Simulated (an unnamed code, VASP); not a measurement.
## GeSe: VASP beside the unnamed code

Aim: how closely do two programs agree when they are given the same cell, functional and k mesh? The cell is generated by rule, not measured, and may not be a known phase. Of the first pair: The cell is taken from a series of runs on this material, whose earlier steps may have relaxed, scaled, displaced or heated it; both programs get it as it stands.

Calculated with the unnamed code; plane waves, with VASP 6.6.1 beside it; PBEsol.

The structure was built from a prototype and need not be the compound's stable phase.

### 1. Set-up

It takes space group F-43m (No. 216, cubic). Conventional cell: a = 6.232 Å, b = 6.232 Å, c = 6.232 Å, α = 90.00°, β = 90.00°, γ = 90.00°. Ge has 4 Se at 2.70 Å nearest. Se has 4 Ge at 2.70 Å nearest. Farther neighbours and most contacts between anions are not listed.

As a file:

```xyz
2
Lattice="0.0000 3.1159 3.1159 3.1159 0.0000 3.1159 3.1159 3.1159 0.0000" Properties=species:S:1:pos:R:3 pbc="T T T"
Ge    0.0000    0.0000    0.0000
Se    1.5579    1.5579    1.5579
```

### 2. VASP: zone-centre phonons, PBEsol

Second derivatives magnify differences that forces hide, and they need a tight electronic threshold.

Lines of VASP's logs that name or quote its potential files are left out.

INCAR reads:

```
SYSTEM = GeSe
PREC = Accurate
ENCUT = 500
EDIFF = 1E-08
NELM = 120
ISMEAR = 1
SIGMA = 0.15
LREAL = .FALSE.
ALGO = Normal
GGA = PS
NBANDS = 16
LORBIT = 11
LWAVE = .FALSE.
LCHARG = .FALSE.
ISIF = 2
IBRION = 8
LASPH = .TRUE.
GGA_COMPAT = .FALSE.
KPAR = 2
```

POSCAR reads:

```
GeSe
1.0
    0.0000000000      3.1158622116      3.1158622116
    3.1158622116      0.0000000000      3.1158622116
    3.1158622116      3.1158622116      0.0000000000
Ge Se
1 1
Direct
    0.0000000000      0.0000000000      0.0000000000
    0.2500000000      0.2500000000      0.2500000000
```

KPOINTS reads:

```
Automatic mesh
0
Gamma
12 12 12
0 0 0
```

PAW data sets: Ge_d and Se (PBE family, release 64).

On the command line:

```bash
$ mpirun -np 2 vasp_std
```

Numbers of over 12 decimals in the logs are rounded to 6 here.

The program printed:

```text
[banner, memory and clock lines left out]
running    2 mpi-ranks, on    1 nodes
 distrk:  each k-point on    1 cores,    2 groups
 distr:  one band on    1 cores,    1 groups

 POSCAR found type information on POSCAR GeSe
 POSCAR found :  2 types and       2 ions
|                                                                             |
|               ----> ADVICE to this user running VASP <----                  |
|                                                                             |
|     You enforced a specific xc type in the INCAR file but a different       |
|     [... a line on the potential file left out ...]
|     I HOPE YOU KNOW WHAT YOU ARE DOING!                                     |
|                                                                             |

 LDA part: xc-table for (Slater+PW92), standard interpolation
 POSCAR, INCAR and KPOINTS ok, starting setup
 FFT: planning ... GRIDC
 FFT: planning ... GRID_SOFT
 FFT: planning ... GRID
 WAVECAR not read
 entering main loop
       N       E                     dE             d eps       ncg     rms          rms(c)
DAV:   1     0.116210318776E+03    0.11621E+03   -0.99689E+03  2472   0.219E+03
DAV:   2     0.629928080713E+01   -0.10991E+03   -0.10662E+03  2592   0.462E+02
DAV:   3    -0.833700089931E+01   -0.14636E+02   -0.14562E+02  2864   0.107E+02
DAV:   4    -0.875382568703E+01   -0.41682E+00   -0.41677E+00  2728   0.191E+01
DAV:   5    -0.876161738210E+01   -0.77917E-02   -0.77916E-02  2968   0.298E+00    0.350E+00
DAV:   6    -0.860774080118E+01    0.15388E+00   -0.44757E-01  3464   0.375E+00    0.221E+00
DAV:   7    -0.860322019290E+01    0.45206E-02   -0.44601E-02  2496   0.108E+00    0.107E+00
DAV:   8    -0.860228781666E+01    0.93238E-03   -0.61852E-03  2968   0.815E-01    0.725E-02
DAV:   9    -0.860226364743E+01    0.24169E-04   -0.14892E-03  3224   0.368E-01    0.547E-02
DAV:  10    -0.860236988622E+01   -0.10624E-03   -0.18878E-04  2696   0.962E-02    0.111E-02
DAV:  11    -0.860238536173E+01   -0.15476E-04   -0.27089E-05  2968   0.467E-02    0.414E-03
DAV:  12    -0.860238580244E+01   -0.44072E-06   -0.21781E-06  2864   0.241E-02    0.160E-03
DAV:  13    -0.860238612749E+01   -0.32504E-06   -0.51729E-07  2712   0.601E-03    0.139E-03
DAV:  14    -0.860238615665E+01   -0.29161E-07   -0.50409E-08  2912   0.190E-03    0.259E-04
DAV:  15    -0.860238615434E+01    0.23083E-08   -0.58055E-09  2120   0.724E-04
   1 F= -.86023862E+01 E0= -.86021212E+01  d E =-.794812E-03
 Linear response reoptimize wavefunctions to high precision
DAV:   1    -0.860238615484E+01   -0.50295E-09   -0.80503E-10  2144   0.398E-04
DAV:   2    -0.860238615484E+01    0.81855E-11   -0.11396E-10  1264   0.978E-05
 Linear response DOF=           2
 Linear response progress:
  Degree of freedom:   1/  2
       N       E                     dE             d eps       ncg     rms          rms(c)
RMM:   1    -0.189604253106E+00   -0.18960E+00    0.50721E+00 10365   0.476E+01
RMM:   2    -0.196227019071E+00   -0.66228E-02   -0.11001E-02 16915   0.805E-01    0.418E-02
RMM:   3    -0.196086126883E+00    0.14089E-03   -0.42838E-04 16579   0.190E-01    0.235E-02
RMM:   4    -0.195946573036E+00    0.13955E-03   -0.50642E-05 17590   0.679E-02    0.667E-03
RMM:   5    -0.195934536951E+00    0.12036E-04   -0.64271E-06 17747   0.218E-02    0.111E-03
RMM:   6    -0.195939855077E+00   -0.53181E-05    0.61707E-07 18009   0.727E-03    0.396E-04
RMM:   7    -0.195942355019E+00   -0.24999E-05    0.26570E-07 17908   0.250E-03    0.106E-04
RMM:   8    -0.195942218086E+00    0.13693E-06    0.34252E-08 18035   0.948E-04    0.483E-05
RMM:   9    -0.195942560983E+00   -0.34290E-06    0.34031E-08 18294   0.372E-04    0.159E-05
RMM:  10    -0.195942832228E+00   -0.27125E-06   -0.74020E-08 18816   0.155E-04    0.524E-06
RMM:  11    -0.195942857062E+00   -0.24834E-07   -0.60525E-08 18856   0.708E-05    0.178E-06
RMM:  12    -0.195942890895E+00   -0.33833E-07   -0.89044E-08 19100   0.347E-05    0.481E-07
RMM:  13    -0.195942895599E+00   -0.47043E-08   -0.42591E-08 17254   0.181E-05    0.341E-07
 first order change of Fermi-energy   0.26092E-03
 force on displaced ion       1 direction 1 :  -2.610   0.000   0.000
 Linear response progress:
  Degree of freedom:   2/  2
       N       E                     dE             d eps       ncg     rms          rms(c)
RMM:   1    -0.838073943142E-01   -0.83807E-01    0.82074E-02 18051   0.133E+00
RMM:   2    -0.833945276501E-01    0.41287E-03   -0.27296E-03 15457   0.305E-01    0.579E-02
RMM:   3    -0.835855550547E-01   -0.19103E-03   -0.78444E-05 16300   0.682E-02    0.289E-02
RMM:   4    -0.837973369271E-01   -0.21178E-03   -0.21790E-05 16575   0.423E-02    0.527E-03
RMM:   5    -0.837927126608E-01    0.46243E-05    0.21983E-07 17477   0.110E-02    0.218E-03
RMM:   6    -0.837881324127E-01    0.45802E-05   -0.18255E-07 16401   0.184E-03    0.123E-03
RMM:   7    -0.837881901617E-01   -0.57749E-07   -0.61067E-08 17360   0.844E-04    0.115E-04
RMM:   8    -0.837878857930E-01    0.30437E-06   -0.10787E-08 17196   0.177E-04    0.373E-05
RMM:   9    -0.837876618627E-01    0.22393E-06    0.33012E-09 17565   0.872E-05    0.260E-05
RMM:  10    -0.837877483564E-01   -0.86494E-07    0.48700E-11 17405   0.246E-05    0.597E-06
RMM:  11    -0.837877430967E-01    0.52596E-08    0.11293E-09 17673   0.806E-06    0.101E-06
 first order change of Fermi-energy  -0.19855E-03
 force on displaced ion       2 direction 1 :  -2.630  -0.000  -0.000
 Linear response finished
```

OUTCAR, selected parts (step 2):

```text
ion  position               nearest neighbor table
   1  0.000  0.000  0.000-   2 2.70   2 2.70   2 2.70   2 2.70
   2  0.250  0.250  0.250-   1 2.70   1 2.70   1 2.70   1 2.70

  LATTYP: Found a face centered cubic cell.
 ALAT       =     6.2317244232

 Subroutine GETGRP returns: Found 24 space group operations
 (whereof 24 operations were pure point group operations)

The static configuration has the point symmetry T_d .

 Found     72 irreducible k-points:

   k-points           NKPTS =     72   k-points in BZ     NKDIM =     72   number of bands    NBANDS=     16

   dimension x,y,z NGX =    32 NGY =   32 NGZ =   32
   dimension x,y,z NGXF=    64 NGYF=   64 NGZF=   64

   ENCUT  =  500.0 eV  36.75 Ry    6.06 a.u.   8.03  8.03  8.03*2*pi/ulx,y,z

   NELECT =      20.0000    total number of electrons

 k-points in reciprocal lattice and weights: Automatic mesh
   0.00000000  0.00000000  0.00000000       0.001
   0.08333333  0.00000000  0.00000000       0.005
   0.16666667  0.00000000  0.00000000       0.005
   0.25000000  0.00000000  0.00000000       0.005
   0.33333333  0.00000000  0.00000000       0.005
   0.41666667  0.00000000  0.00000000       0.005
   0.50000000  0.00000000  0.00000000       0.002
   0.08333333  0.08333333  0.00000000       0.003
   0.16666667  0.08333333  0.00000000       0.014
[...]
-0.33333333  0.50000000  0.16666667       0.007
  -0.25000000  0.50000000  0.25000000       0.003

 average (electrostatic) potential at core
       1 -76.7891       2 -55.8265

  Total        0.0040808      0.0040808      0.0040808      0.0000000     -0.0000000      0.0000000
  in kB        0.1080666      0.1080666      0.1080666      0.0000000     -0.0000000      0.0000000
  external PRESSURE =       0.1080666 kB  Pullay stress =       0.0000000 kB

  energy-cutoff  :      500.00
  volume of cell :       60.50
      direct lattice vectors                 reciprocal lattice vectors
     0.000000000  3.115862212  3.115862212    -0.160469227  0.160469227  0.160469227
     3.115862212  0.000000000  3.115862212     0.160469227 -0.160469227  0.160469227
     3.115862212  3.115862212  0.000000000     0.160469227  0.160469227 -0.160469227

 POSITION                                       TOTAL-FORCE (eV/Angst)
 -----------------------------------------------------------------------------------
      0.00000      0.00000      0.00000        -0.000000     -0.000000     -0.000000
      1.55793      1.55793      1.55793         0.000000      0.000000      0.000000
 -----------------------------------------------------------------------------------
    total drift:                                0.000000      0.000000     -0.000000

 Eigenvectors and eigenvalues of the dynamical matrix
 ----------------------------------------------------

   1 f  =    4.114183 THz    25.850176 2PiTHz  137.234383 cm-1    17.014887 meV
             X         Y         Z           dx          dy          dz
      0.000000  0.000000  0.000000     0.000000    0.720490    0.000000
      1.557931  1.557931  1.557931     0.000000   -0.693466    0.000000

   2 f  =    4.114183 THz    25.850176 2PiTHz  137.234383 cm-1    17.014887 meV
             X         Y         Z           dx          dy          dz
      0.000000  0.000000  0.000000     0.720490    0.000000    0.000000
      1.557931  1.557931  1.557931    -0.693466    0.000000    0.000000

   3 f  =    4.114183 THz    25.850176 2PiTHz  137.234383 cm-1    17.014887 meV
             X         Y         Z           dx          dy          dz
      0.000000  0.000000  0.000000     0.000000    0.000000    0.720490
      1.557931  1.557931  1.557931     0.000000    0.000000   -0.693466

   4 f/i=    0.007584 THz     0.047651 2PiTHz    0.252972 cm-1     0.031364 meV
             X         Y         Z           dx          dy          dz
      0.000000  0.000000  0.000000    -0.693466    0.000000    0.000000
      1.557931  1.557931  1.557931    -0.720490    0.000000    0.000000

   5 f/i=    0.007584 THz     0.047651 2PiTHz    0.252972 cm-1     0.031364 meV
             X         Y         Z           dx          dy          dz
      0.000000  0.000000  0.000000     0.000000   -0.693466    0.000000
      1.557931  1.557931  1.557931     0.000000   -0.720490    0.000000

   6 f/i=    0.007584 THz     0.047651 2PiTHz    0.252972 cm-1     0.031364 meV
             X         Y         Z           dx          dy          dz
      0.000000  0.000000  0.000000     0.000000    0.000000   -0.693466
      1.557931  1.557931  1.557931     0.000000    0.000000   -0.720490

 ELASTIC MODULI CONTR FROM IONIC RELAXATION (kBar)
 Direction    XX          YY          ZZ          XY          YZ          ZX
 --------------------------------------------------------------------------------
 XX          -0.0000     -0.0000     -0.0000     -0.0000     -0.0000      0.0000
 YY          -0.0000     -0.0000     -0.0000     -0.0000     -0.0000      0.0000
 ZZ          -0.0000     -0.0000     -0.0000     -0.0000     -0.0000      0.0000
 XY          -0.0000     -0.0000     -0.0000   -195.2675      0.0000      0.0000
 YZ          -0.0000     -0.0000     -0.0000      0.0000   -195.2675      0.0000
 ZX           0.0000      0.0000      0.0000      0.0000      0.0000   -195.2675
 --------------------------------------------------------------------------------
```

### 3. The unnamed code: zone-centre phonons, PBEsol

The unnamed code runs on its default PAW (the set named soft_2) files.

The same cell, functional, mesh and smearing now go to the unnamed code, which takes its cutoff from its data sets.

input.yaml reads:

```yaml
crystal:
  lattice:
    - [0.0, 3.1158622116, 3.1158622116]
    - [3.1158622116, 0.0, 3.1158622116]
    - [3.1158622116, 3.1158622116, 0.0]
  atoms:
    - { symbol: Ge, position: [0.0, 0.0, 0.0] }
    - { symbol: Se, position: [0.25, 0.25, 0.25] }
kpoints:
  mp_grid: { grid: [12, 12, 12] }
hamiltonian:
  xc: pbesol
scf:
  occupations: { method: methfessel_paxton, width: 0.15 }
output:
  eigenvalues: true
phonons:
  method: dfpt
```

On the command line:

```bash
$ dft run input.yaml --threads 4 --pin off --max-ram 7168MiB --backend cpu --events-out ev --progress --plain --runs-dir out
```

The program printed:

```text
zone centre: on kpoints.mp_grid the ground state, and the responses unless they are solved on pairs of k-points, stand on 163 of the mesh's 1728 k-points, reduced under 8 symmetry operations, with k and −k counted as one. Each operation leaves every solved displacement unchanged or reverses it
Engine: dft, aarch64-unknown-linux-gnu
Pseudopotentials: kind: paw
Pseudopotential: Ge, paw, valence charge 14, recommended cutoff 420 eV (normal), Ge.paw
Pseudopotential: Se, paw, valence charge 16, recommended cutoff 420 eV (normal), Se.paw
Functional definition: PBEsol
  exchange = pbesol_x
  correlation = pbesol_c
Crystal: 2 atoms, lattice volume = 60.501 Å³
Basis set: ecut = 420 eV, 1243 PW (Γ), exchange–correlation on 60×60×60 points (8 copies of the dense FFT grid, shifted against one another)
Bands: 19, of which v1, the nominal top of the filled ones, is band 15 counted from 1 (14 counted from 0)
Symmetry: 24 space group operations
k-points: 163 of 1728 (irreducible under 8 space group operations, time reversal used)
Non-local potential: Ge, projectors of the file, l = 0: 2, l = 1: 2, l = 2: 3, l = 3: 1
Non-local potential: Se, projectors of the file, l = 0: 2, l = 1: 2, l = 2: 3, l = 3: 1
PAW form: soft (Blöchl's): semilocal exchange-correlation on the pseudo side does not see the compensation charge
PAW frozen core: Ge, regenerated for the run's functional, and the local potential with it (the file was generated under x = pbe(κ = 0.804, μ = 0.219515), c = pbe(β = 0.066725))
PAW frozen core: Se, regenerated for the run's functional, and the local potential with it (the file was generated under x = pbe(κ = 0.804, μ = 0.219515), c = pbe(β = 0.066725))
PAW one-centre angular grid: Ge, 590 points (default); XC on 64 Gauss nodes
PAW one-centre angular grid: Se, 590 points (default); XC on 64 Gauss nodes
Initial density: superposition of atomic densities (neutral atoms: chi_scale 0, normalization atom), corrected by the library's trained network
Initial wavefunctions: pseudopotential atomic-orbital guess
Functional: x = pbesol(κ = 0.804, μ = 0.123457), c = pbesol(β = 0.046)
SCF iter   1: F=—  HF=-9677.521151 eV  |F-HF|=—  |Δ(HF+E_count)|=         —  Δρ=2.50e-3  dr2=6.85e-3  ethr=1.77e-3  ⟨swp⟩=5.1  Hψ=13824  notcnv=0
preconditioner: auto → none  [metal: Δε(μ)=0.063 eV  Ē_g=9.434 eV  σ=0.150 eV  W_gap=0.34  n_scr=14 (ndim 8)  ℏωp=15.1 eV  f_vac=0.171  D(μ)=0.61/eV (n_scr^D=0)  sad-step TF]
SCF iter   2: F=—  HF=-9677.519523 eV  |F-HF|=—  |Δ(HF+E_count)|=   1.63e-3  S|Δr|=    0.00e0  Δρ=1.21e-3  dr2=1.87e-3  ethr=2.28e-5  ⟨swp⟩=1.2  Hψ=4519  notcnv=0
SCF iter   3: F=—  HF=-9677.519650 eV  |F-HF|=—  |Δ(HF+E_count)|=   1.27e-4  S|Δr|=    0.00e0  Δρ=2.84e-4  dr2=4.20e-5  ethr=6.23e-6  ⟨swp⟩=2.0  Hψ=3840  notcnv=0
SCF iter   4: F=—  HF=-9677.519701 eV  |F-HF|=—  |Δ(HF+E_count)|=   5.19e-5  S|Δr|=    0.00e0  Δρ=8.58e-5  dr2=8.33e-6  ethr=1.40e-7  ⟨swp⟩=2.0  Hψ=4748  notcnv=0
SCF iter   5: F=—  HF=-9677.519709 eV  |F-HF|=—  |Δ(HF+E_count)|=   7.16e-6  S|Δr|=    0.00e0  Δρ=2.27e-5  dr2=2.98e-7  ethr=2.78e-8  ⟨swp⟩=2.0  Hψ=4748  notcnv=0
SCF iter   6: F=—  HF=-9677.519709 eV  |F-HF|=—  |Δ(HF+E_count)|=   4.33e-7  S|Δr|=    0.00e0  Δρ=7.87e-6  dr2=8.42e-8  ethr=9.94e-10  ⟨swp⟩=2.0  Hψ=5567  notcnv=0
SCF iter   7: F=—  HF=-9677.519709 eV  |F-HF|=—  |Δ(HF+E_count)|=   4.47e-9  S|Δr|=    0.00e0  Δρ=2.75e-6  dr2=1.76e-9  ethr=2.81e-10  ⟨swp⟩=3.0  Hψ=5634  notcnv=0
SCF iter   8: F=—  HF=-9677.519709 eV  |F-HF|=—  |Δ(HF+E_count)|=   1.30e-9  S|Δr|=    0.00e0  Δρ=4.92e-7  dr2=1.37e-10  ethr=5.87e-12  ⟨swp⟩=2.0  Hψ=4748  notcnv=0
SCF iter   9: F=—  HF=-9677.519709 eV  |F-HF|=—  |Δ(HF+E_count)|=  1.27e-11  S|Δr|=    0.00e0  Δρ=1.88e-7  dr2=1.35e-11  ethr=1.00e-12  ⟨swp⟩=2.0  Hψ=4620  notcnv=0
SCF iter  10: F=-9677.519709 eV  HF=-9677.519709 eV  |F-HF|=1.82e-12  |Δ(HF+E_count)|=  9.09e-12  S|Δr|=    0.00e0  Δρ=1.56e-8  dr2=1.05e-13  ethr=1.00e-12  ⟨swp⟩=5.0  Hψ=12439  notcnv=0
SCF 1 converged in 10 iterations: F = -9677.519709 eV  dr2 = 1.05e-13
  greatest PAW one-centre occupation: 1.000 electrons in one spin orbital (limit 2), on the Se atom at site 1 (counted from 0), in its partial waves of l = 2
DFPT response loops at Γ: preconditioner auto → none (partly filled bands, converged f_vac=0.167); β = 0.50; Broyden in place of MSR1
SCF converged after 10 iterations
Stability not checked: this state was not tested for a lower state beside it, because cold or Methfessel-Paxton smearing, or corrected tetrahedra, fill the levels in a way that the test cannot read (fill_not_monotonic; see scf.lower_state_search)
Free energy (F): -9677.519709 eV
Harris-Foulkes:  -9677.519709 eV  (|F-HF|=1.82e-12)
Internal energy: -9677.518956 eV  (E = F + TS)
E sigma→0 (E₀):  -9677.519521 eV
Entropy (-TS):   -0.000753 eV (-0.377 meV/atom)
Fermi energy:    5.881358 eV
--- Per-component energies (eV) ---
  E_band       = -613.358754
  E_kinetic    = 226.616360
  E_local      = -5384.835387  (includes V_loc(G=0)·N_el)
  E_nonlocal   = -177.980217
  E_hartree    = 2483.736758
  E_xc         = -177.105835
  E_vxc        = -160.908843  (∫ρ·V_xc dr)
  E_paw        = -3840.498870  (= ΣΔE_a)
  E_vpaw       = -83.723918  (= ΣTr[D̂ρ^β])
  E_aug_tail   = -0.000268  (compensation charges beyond the density's cutoff)
  E_ewald      = -2809.377883
  E_core_change = 1.926387  (= ΣΔE_core)
  E_smearing   = -0.000753  (= −TS)
  E_closure    = 0.000000  (closes the sum)
  Σ components = -9677.519709   (vs F -9677.519709, Δ=0.00e0)
--- Band table (eV; the first three rows and the last of 163) ---
  k-point 0: bands = [... 11 lower, 0.1607, 3.4043, 3.4043, 3.4043, 7.0874, 7.0874, 7.0874, 10.6949]
  k-point 1: bands = [... 11 lower, -0.0767, 3.3461, 3.3461, 3.5001, 7.1138, 7.1850, 7.1850, 11.0152]
  k-point 2: bands = [... 11 lower, -0.6396, 3.2007, 3.2007, 3.6192, 7.3505, 7.4271, 7.4271, 11.7542]
  k-point 162: bands = [... 11 lower, -2.8429, 1.4554, 1.5882, 6.0758, 7.5683, 8.3334, 9.6550, 12.1371]
--- Phonons (Γ-DFPT): 2 representative perturbations + reference, on 163 of 1728 k-points (Σ response iterations 6) ---
  k mesh reduced under 8 symmetry operations, with k and −k counted as one. Each operation leaves every solved displacement unchanged or reverses it
  ASR residual: 2.852e-5 → 0.000e0 eV/Å²; symmetrization residual: 5.500e-6 eV/Å²
  ASR residual per site (eV/Å²): 2.85e-5 9.75e-6
  Γ frequencies (cm⁻¹): 0.00 0.00 0.00 137.09 137.09 137.09
  non-analytic LO–TO correction: not included (Born effective charges unavailable; polar crystals: no LO–TO splitting at Γ)
```

Wall time 32 s (4 threads of Arm Neoverse N1, shared host); peak memory 0.82 GiB.

In the SCF lines HF is the Harris–Foulkes energy and dr2 the Hartree energy of the density residual, in eV; the loop may stop once dr2 is under the threshold and the program's other checks hold. Hψ counts applications of the Hamiltonian.

### 4. Differences

Known differences besides the potentials themselves: the data sets hold 30 valence electrons in the unnamed code (on its default PAW (the set named soft_2) files) and 20 in VASP; the cutoff is 420 eV in the unnamed code and 500 eV in VASP; the unnamed code makes its cores anew for this functional, VASP keeps those of its PBE data sets. Total energies have different zeros and are not compared.

Compared:

| quantity | unnamed code | VASP | difference |
| --- | --- | --- | --- |
| optical mode 1 to 3 (cm⁻¹) | 137.1 | 137.2 | -0.11 % |

Modes are paired by rising frequency, not by their patterns, so a pair may set unlike modes beside each other; they are those without the splitting of longitudinal modes.

(Continued in part 2 of 2.)

[Lines on the potential files, build, host, timing and source positions are cut from VASP's logs without a mark.]

[Logs are printed without paths, hosts, clocks, repeated set-up lines and the standing remarks that a program may print on its own settings, such as how far it seeks lower states.]

[Hosts, paths, dates, database ids (printed as entryN), source tags and the programs' standing remarks are cut or masked in the printed files.]

[VASP runs that did not converge can be left out without a line of their own.]
